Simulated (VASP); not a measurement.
# AsH₃: convergence, free-energy profile by slow growth

AsH₃, molecule in box, 4 atoms in the cell. PBE, slow growth on a machine-learned force field; PAW potentials As, H (PBE set). VASP 6.6.1.

Wanted: free-energy barrier within 0.03 eV.

Temperature (K): 300; Force field (from an earlier run): trained on the fly.

The series start from Time per pull (ps): 10; Pulls each way: 1. Each series keeps the choices made before it, and each single choice may use up half of a tolerance. Times cover all steps of a run.

## Time per pull (ps)

| Time per pull (ps) | Free-energy barrier (eV) | Time (s) |
|---|---|---|
| 1 | 1.820 | 4.8 |
| 3 | 1.810 | 5.8 |
| 10 | 1.796 | 10 |
| 30 | 1.797 | 24 |
| 100 (reference) | 1.792 | 70 |

Chosen: 10, the loosest value from which every tighter one stays within half of the tolerance.

## Pulls each way

| Pulls each way | Free-energy barrier (eV) | Time (s) |
|---|---|---|
| 1 | 1.796 | 10 |
| 3 | 1.791 | 45 |
| 6 (reference) | 1.797 | 91 |

Chosen: 1.

## All choices together

| Input | Free-energy barrier (eV) | Time (s) |
|---|---|---|
| one pull, one way only (naive) | 1.816 | 5.5 |
| chosen settings | 1.796 | 10 |
| reference settings throughout | 1.792 | 604 |

The tolerance is met.

## The input

INCAR.step1:
```
SYSTEM = AsH3
ANDERSEN_PROB = 0.014 ; ENCUT = 250
IBRION = 0 ; INCREM = 0.0
ISIF = 2 ; ISMEAR = 0
ISYM = 0 ; LBLUEOUT = .TRUE.
LCHARG = .FALSE. ; LWAVE = .FALSE.
MDALGO = 1 ; ML_LMLFF = .TRUE.
ML_MODE = run ; ML_OUTBLOCK = 100
NSW = 1400 ; NWRITE = 0
POTIM = 0.7 ; PREC = Normal
RANDOM_SEED = 885495 0 0 ; SIGMA = 0.05
TEBEG = 300
```

INCAR.step2, as INCAR.step1 but for:
```
- INCREM = 0.0
- ML_OUTBLOCK = 100
- NSW = 1400
- RANDOM_SEED = 885495 0 0
+ INCREM = -0.00013023421
+ ML_OUTBLOCK = 4
+ NSW = 14284
+ RANDOM_SEED = 324508 0 0
```

INCAR.step3 to INCAR.step4 change the same tags again: INCREM = 0.0, 0.00013023421; ML_OUTBLOCK = 100, 4; NSW = 1400, 14284; RANDOM_SEED = 696517 0 0, 767756 0 0.

KPOINTS:
```
k-points
0
Gamma
  1 1 1
```

ICONST:
```
T 3 2 4 1 0
```

POSCAR.step1:
```
AsH3
   1.00000000000000
     8.5000000000000000    0.0000000000000000    0.0000000000000000
     0.0000000000000000    7.5000000000000000    0.0000000000000000
     0.0000000000000000    0.0000000000000000    8.0000000000000000
  As              H
     1     3
Direct
  0.4829623546    0.5658812595    0.4454502669
  0.4781306953    0.7613160177    0.3605371936
  0.6393959020    0.4939961713    0.3519434952
  0.3968860483    0.5052834305    0.2898689047
```

Commands (each step's output is kept before the next begins):
```
cat potpaw_PBE.64/As/POTCAR potpaw_PBE.64/H/POTCAR > POTCAR
cp ../ML_FF ML_FF
# POSCAR: frame 0 of ../XDATCAR.path
cp INCAR.step1 INCAR
cp POSCAR.step1 POSCAR
mpirun -np 4 vasp_gam > vasp.out
cp CONTCAR POSCAR
cp INCAR.step2 INCAR
mpirun -np 4 vasp_gam > vasp.out
cp CONTCAR POSCAR
cp INCAR.step3 INCAR
mpirun -np 4 vasp_gam > vasp.out
cp CONTCAR POSCAR
cp INCAR.step4 INCAR
mpirun -np 4 vasp_gam > vasp.out
```

The naive input happens to agree within the tolerance here, in 5.5 s.

Limits: a driven pull gives work, which equals the free energy only when it is slow; ML_FF is the force field of an earlier training run on this subject; XDATCAR.path is a slow pass along the coordinate on that force field; the nuclei move classically; forces come from a force field fitted to DFT on this subject alone.

The chosen input took VASP 6.6.1 10 s on 4 cores (Intel Xeon 6975P-C (Granite Rapids)), a shared host.
